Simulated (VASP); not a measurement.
Computed with RPBE GGA, VASP's PBE PAW potentials (set 64) (plane waves; VASP).

A VASP calculation is set up with these files.

**INCAR**
```
ISMEAR = 0   ! Gaussian
LMAXMIX = 6
ENCUT = 520   ! plane-wave cut-off (eV)
ISIF = 3   ! ions, shape and volume
EDIFFG = -0.02
IBRION = 2
SIGMA = 0.05
SYSTEM = PtSe2
LREAL = .False.   ! projection in real space or not
LWAVE = .False.
ALGO = Normal
LCHARG = .False.
NSW = 60
EDIFF = 1E-6
LASPH = .True.
GGA = RP   ! RPBE
PREC = Accurate
NELM = 100   ! most electronic steps
```

### POSCAR
```
PtSe2
1
    1.8915611533    -3.2762802749     0.0000000000
    1.8915611533     3.2762802749    -0.0000000000
    0.0000000000    -0.0000000000     6.8741088820
Pt Se
1 2
Direct
  0.0000000000   0.0000000000   0.0000000000
  0.3333330000   0.6666670000   0.1901156372
  0.6666670000   0.3333330000   0.8098843628
```

File KPOINTS:
```
Automatic mesh
0
Gamma
 6 6 3
```

POTCAR, in this order: Pt Se (PBE.64 set). Program: vasp_std.

The resulting files:

**OSZICAR**
```
...
  27 F= -.13108179E+02 E0= -.13108179E+02  d E =-.170625E-02
       N       E                     dE             d eps       ncg     rms          rms(c)
DAV:   1    -0.131664145359E+02   -0.58235E-01   -0.28790E+00   510   0.121E+01    0.160E+00
DAV:   2    -0.131233705689E+02    0.43044E-01   -0.29470E-01   524   0.563E+00    0.765E-01
DAV:   3    -0.131132068130E+02    0.10164E-01   -0.18789E-02   580   0.156E+00    0.304E-01
DAV:   4    -0.131094975329E+02    0.37093E-02   -0.20905E-02   629   0.776E-01    0.140E-01
DAV:   5    -0.131094168658E+02    0.80667E-04   -0.80461E-04   601   0.237E-01    0.933E-02
DAV:   6    -0.131093012503E+02    0.11562E-03   -0.37719E-04   650   0.168E-01    0.274E-02
DAV:   7    -0.131092678197E+02    0.33431E-04   -0.51091E-05   657   0.704E-02    0.102E-02
DAV:   8    -0.131092629600E+02    0.48596E-05   -0.16787E-05   615   0.369E-02    0.427E-03
DAV:   9    -0.131092627016E+02    0.25841E-06   -0.13248E-06   544   0.902E-03
  28 F= -.13109263E+02 E0= -.13109263E+02  d E =-.279002E-02
       N       E                     dE             d eps       ncg     rms          rms(c)
DAV:   1    -0.133236522504E+02   -0.21439E+00   -0.11190E+01   510   0.239E+01    0.326E+00
DAV:   2    -0.131632660161E+02    0.16039E+00   -0.11255E+00   531   0.109E+01    0.152E+00
DAV:   3    -0.131253839691E+02    0.37882E-01   -0.71128E-02   587   0.299E+00    0.631E-01
DAV:   4    -0.131098071059E+02    0.15577E-01   -0.74983E-02   629   0.147E+00    0.274E-01
DAV:   5    -0.131096995472E+02    0.10756E-03   -0.23298E-03   608   0.399E-01    0.185E-01
DAV:   6    -0.131092019211E+02    0.49763E-03   -0.16397E-03   636   0.332E-01    0.509E-02
DAV:   7    -0.131090520218E+02    0.14990E-03   -0.19763E-04   657   0.131E-01    0.220E-02
DAV:   8    -0.131090022079E+02    0.49814E-04   -0.12362E-04   608   0.875E-02    0.839E-03
DAV:   9    -0.131090007270E+02    0.14809E-05   -0.63114E-06   671   0.192E-02    0.283E-03
DAV:  10    -0.131090002859E+02    0.44112E-06   -0.78717E-07   423   0.777E-03
  29 F= -.13109000E+02 E0= -.13109000E+02  d E =-.252760E-02
       N       E                     dE             d eps       ncg     rms          rms(c)
DAV:   1    -0.131699475559E+02   -0.60947E-01   -0.30493E+00   510   0.122E+01    0.155E+00
DAV:   2    -0.131253175593E+02    0.44630E-01   -0.31166E-01   510   0.578E+00    0.739E-01
DAV:   3    -0.131141323162E+02    0.11185E-01   -0.20307E-02   573   0.162E+00    0.282E-01
DAV:   4    -0.131102850858E+02    0.38472E-02   -0.22105E-02   622   0.794E-01    0.147E-01
DAV:   5    -0.131098808597E+02    0.40423E-03   -0.10367E-03   685   0.271E-01    0.978E-02
DAV:   6    -0.131095891317E+02    0.29173E-03   -0.42775E-04   650   0.159E-01    0.266E-02
DAV:   7    -0.131095257965E+02    0.63335E-04   -0.84912E-05   678   0.662E-02    0.943E-03
DAV:   8    -0.131095198697E+02    0.59268E-05   -0.12239E-05   650   0.266E-02    0.416E-03
DAV:   9    -0.131095198719E+02   -0.22299E-08   -0.11443E-06   572   0.800E-03
  30 F= -.13109520E+02 E0= -.13109520E+02  d E =-.304719E-02
       N       E                     dE             d eps       ncg     rms          rms(c)
DAV:   1    -0.131189217779E+02   -0.94019E-02   -0.34374E-01   510   0.429E+00    0.576E-01
DAV:   2    -0.131120366978E+02    0.68851E-02   -0.39393E-02   510   0.210E+00    0.288E-01
DAV:   3    -0.131104777169E+02    0.15590E-02   -0.27579E-03   601   0.599E-01    0.110E-01
DAV:   4    -0.131098877475E+02    0.58997E-03   -0.33609E-03   615   0.311E-01    0.552E-02
DAV:   5    -0.131098442925E+02    0.43455E-04   -0.17526E-04   622   0.112E-01    0.353E-02
DAV:   6    -0.131098068441E+02    0.37448E-04   -0.61344E-05   657   0.670E-02    0.106E-02
DAV:   7    -0.131097952306E+02    0.11614E-04   -0.13875E-05   692   0.288E-02    0.429E-03
DAV:   8    -0.131097935511E+02    0.16796E-05   -0.30093E-06   534   0.135E-02    0.183E-03
DAV:   9    -0.131097934134E+02    0.13761E-06   -0.28549E-07   549   0.411E-03
  31 F= -.13109793E+02 E0= -.13109793E+02  d E =-.273542E-03
       N       E                     dE             d eps       ncg     rms          rms(c)
DAV:   1    -0.131896640684E+02   -0.79871E-01   -0.30286E+00   510   0.128E+01    0.174E+00
DAV:   2    -0.131296885720E+02    0.59975E-01   -0.34270E-01   524   0.620E+00    0.863E-01
DAV:   3    -0.131162053073E+02    0.13483E-01   -0.23732E-02   580   0.175E+00    0.341E-01
DAV:   4    -0.131109026914E+02    0.53026E-02   -0.29168E-02   615   0.916E-01    0.163E-01
DAV:   5    -0.131106628675E+02    0.23982E-03   -0.14484E-03   580   0.317E-01    0.105E-01
DAV:   6    -0.131103645909E+02    0.29828E-03   -0.60987E-04   671   0.209E-01    0.317E-02
DAV:   7    -0.131102601988E+02    0.10439E-03   -0.11653E-04   671   0.880E-02    0.138E-02
DAV:   8    -0.131102381001E+02    0.22099E-04   -0.42390E-05   650   0.475E-02    0.565E-03
DAV:   9    -0.131102370381E+02    0.10620E-05   -0.22331E-06   574   0.107E-02    0.161E-03
DAV:  10    -0.131102367405E+02    0.29759E-06   -0.41300E-07   451   0.519E-03
  32 F= -.13110237E+02 E0= -.13110237E+02  d E =-.716869E-03
       N       E                     dE             d eps       ncg     rms          rms(c)
DAV:   1    -0.131210652321E+02   -0.10828E-01   -0.41405E-01   510   0.470E+00    0.630E-01
DAV:   2    -0.131129853206E+02    0.80799E-02   -0.46880E-02   510   0.229E+00    0.314E-01
DAV:   3    -0.131111217435E+02    0.18636E-02   -0.32789E-03   608   0.653E-01    0.121E-01
DAV:   4    -0.131103978434E+02    0.72390E-03   -0.39995E-03   601   0.338E-01    0.604E-02
DAV:   5    -0.131103308091E+02    0.67034E-04   -0.20967E-04   622   0.122E-01    0.385E-02
DAV:   6    -0.131102698998E+02    0.60909E-04   -0.86589E-05   671   0.753E-02    0.116E-02
DAV:   7    -0.131102504117E+02    0.19488E-04   -0.20543E-05   678   0.323E-02    0.494E-03
DAV:   8    -0.131102470543E+02    0.33574E-05   -0.51709E-06   617   0.151E-02    0.205E-03
DAV:   9    -0.131102468219E+02    0.23235E-06   -0.35813E-07   556   0.411E-03
  33 F= -.13110247E+02 E0= -.13110247E+02  d E =-.726950E-03
       N       E                     dE             d eps       ncg     rms          rms(c)
DAV:   1    -0.131231144886E+02   -0.12867E-01   -0.78671E-01   510   0.602E+00    0.718E-01
DAV:   2    -0.131141704538E+02    0.89440E-02   -0.55119E-02   510   0.234E+00    0.325E-01
DAV:   3    -0.131118093772E+02    0.23611E-02   -0.38345E-03   622   0.673E-01    0.144E-01
DAV:   4    -0.131106938520E+02    0.11155E-02   -0.45491E-03   615   0.383E-01    0.691E-02
DAV:   5    -0.131105612979E+02    0.13255E-03   -0.25762E-04   671   0.116E-01    0.356E-02
DAV:   6    -0.131104547545E+02    0.10654E-03   -0.14335E-04   671   0.861E-02    0.161E-02
DAV:   7    -0.131104213560E+02    0.33398E-04   -0.37626E-05   671   0.460E-02    0.459E-03
DAV:   8    -0.131104171653E+02    0.41907E-05   -0.59584E-06   642   0.178E-02    0.284E-03
DAV:   9    -0.131104165960E+02    0.56926E-06   -0.84102E-07   542   0.602E-03
  34 F= -.13110417E+02 E0= -.13110417E+02  d E =-.169774E-03
       N       E                     dE             d eps       ncg     rms          rms(c)
DAV:   1    -0.131113215994E+02   -0.90443E-03   -0.54135E-02   510   0.157E+00    0.185E-01
DAV:   2    -0.131107135955E+02    0.60800E-03   -0.38324E-03   524   0.615E-01    0.847E-02
DAV:   3    -0.131105478779E+02    0.16572E-03   -0.27206E-04   594   0.178E-01    0.376E-02
DAV:   4    -0.131104659735E+02    0.81904E-04   -0.32316E-04   622   0.103E-01    0.183E-02
DAV:   5    -0.131104523292E+02    0.13644E-04   -0.21334E-05   685   0.316E-02    0.944E-03
DAV:   6    -0.131104438953E+02    0.84339E-05   -0.10092E-05   664   0.218E-02    0.400E-03
DAV:   7    -0.131104415367E+02    0.23587E-05   -0.26600E-06   558   0.108E-02    0.111E-03
DAV:   8    -0.131104413649E+02    0.17179E-06   -0.37556E-07   514   0.428E-03
  35 F= -.13110441E+02 E0= -.13110441E+02  d E =-.194543E-03
```

OUTCAR:
```
------------------------ aborting loop because EDIFF is reached ----------------------------------------
  FORCE on cell =-STRESS in cart. coord.  units (eV):
  Direction    XX          YY          ZZ          XY          YZ          ZX
  --------------------------------------------------------------------------------------
  Total        0.0073160      0.0073160      0.0320227      0.0000000     -0.0000000      0.0000000
  in kB        0.1204265      0.1204266      0.5271171      0.0000000     -0.0000000      0.0000000
  external PRESSURE =       0.2559900 kB  Pullay stress =       0.0000000 kB
  volume of cell :       97.33
      direct lattice vectors                 reciprocal lattice vectors
     1.890155133 -3.273844976 -0.000000000     0.264528552 -0.152725619  0.000000000
     1.890155133  3.273844976  0.000000000     0.264528552  0.152725619 -0.000000000
    -0.000000000  0.000000000  7.864590266    -0.000000000 -0.000000000  0.127152206
 POSITION                                       TOTAL-FORCE (eV/Angst)
 -----------------------------------------------------------------------------------
      0.00000     -0.00000      0.00000         0.000000     -0.000000      0.000000
      1.89016      1.09128      1.30554        -0.000000      0.000000      0.013714
      1.89016     -1.09128      6.55905         0.000000     -0.000000     -0.013714
 -----------------------------------------------------------------------------------
    total drift:                               -0.000000      0.000000      0.000000
  FREE ENERGIE OF THE ION-ELECTRON SYSTEM (eV)
  ---------------------------------------------------
  free  energy   TOTEN  =       -13.1104413649 eV

  energy  without entropy=      -13.1104413649  energy(sigma->0) =      -13.11044136

 reached required accuracy - stopping structural energy minimisation
```
(Selected blocks of OUTCAR.)

### CONTCAR
```
PtSe2
   1.00000000000000
     1.8901551332649955   -3.2738449759490127   -0.0000000000000007
     1.8901551332649960    3.2738449759490127    0.0000000000000011
    -0.0000000000000002    0.0000000000000007    7.8645902658643561
  Pt              Se
     1     2
Direct
     0.0000000000000000    0.0000000000000000    0.0000000000000000
     0.3333330000000032    0.6666669999999968    0.1660028210721219
     0.6666669999999968    0.3333330000000032    0.8339971789278783
```

File OUTCAR:
```
 val. band max:        1.3154634403   @ k =   0.1667   0.1667   0.0000

 cond. band min:       2.9070565217   @ k =  -0.0000   0.1667   0.3333


 Fermi energy:         1.5743568004

 k-point     1 :       0.0000    0.0000    0.0000
  band No.  band energies     occupation
      1     -12.4836      2.00000
      2     -10.7546      2.00000
      3      -3.6302      2.00000
      4      -3.6302      2.00000
      5      -3.5753      2.00000
      6      -1.4245      2.00000
      7      -1.4245      2.00000
      8       0.0889      2.00000
      9       0.9374      2.00000
     10       1.2482      2.00000
     11       1.2482      2.00000
     12       4.1493      0.00000
     13       4.1493      0.00000
     14       5.5389      0.00000
     15       6.8704      0.00000

 k-point     2 :       0.1667   -0.0000    0.0000
  band No.  band energies     occupation
      1     -12.2150      2.00000
      2     -10.7815      2.00000
      3      -3.6284      2.00000
      4      -3.4682      2.00000
      5      -3.3156      2.00000
      6      -1.8852      2.00000
      7      -1.5906      2.00000
      8      -0.5868      2.00000
      9       1.0554      2.00000
     10       1.1718      2.00000
     11       1.2732      2.00000
     12       2.9482      0.00000
     13       3.8636      0.00000
     14       6.5222      0.00000
     15       7.5435      0.00000

 k-point     3 :       0.3333   -0.0000    0.0000
  band No.  band energies     occupation
      1     -11.5694      2.00000
      2     -10.8546      2.00000
      3      -3.8661      2.00000
      4      -3.2117      2.00000
      5      -3.0737      2.00000
      6      -2.3547      2.00000
      7      -1.5483      2.00000
      8      -0.8931      2.00000
      9      -0.0105      2.00000
     10       0.4274      2.00000
     11       0.7742      2.00000
     12       3.0736      0.00000
     13       3.8320      0.00000
     14       6.3692      0.00000
     15       7.7843      0.00000
...
```

Energy and stress use the plane-wave basis of the starting cell. Without a dispersion term in the relaxation, distances and binding between the weakly bound layers, chains or molecules are unreliable, and so is what depends on them. Unless said otherwise, spin-orbit coupling is left out, though it shifts the bands of the heavy elements here. The band edges are read on the coarse 6×6×3 mesh, which can miss the true extrema and make the gap too wide. The layers also drift apart here (c grows from 6.87 to 7.86 Å), so the gap is that of nearly separate layers, not of real bulk PtSe2.

The compound is PtSe2 in the 1T layered structure. This run relaxes it. Symmetry was kept, so distortions that lower it aren't found. The start is the result of an earlier pass.
